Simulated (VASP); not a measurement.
A 63-atom supercell of GaAs (zinc blende) holds Ga vacancy in charge state +2. It is relaxed twice, with the total moment held at 1 and at 3 μB. These are PBE GGA, VASP's PBE PAW potentials (set 64) (plane waves; VASP 6.6.1) values and carry that method's errors. Run with PREC = Normal, LREAL = Auto, ISYM = 0, NELECT = 251.0, EDIFF = 1E-5, 400 eV cut-off, 1×1×1 Γ-centred mesh, Gaussian smearing of 0.050 eV, potentials Ga As.

The cell is charged, with a uniform compensating background. The supercell is sampled at Γ alone, which is coarse: total energies, pressure and levels can be off, energies of defects by several tenths of an eV.

Q: Which spin state lies lower, and by how much?

A: The state with 1 μB lies lower, by 0.44 eV.

The cell is a supercell with a defect, built from GaAs (zinc blende).
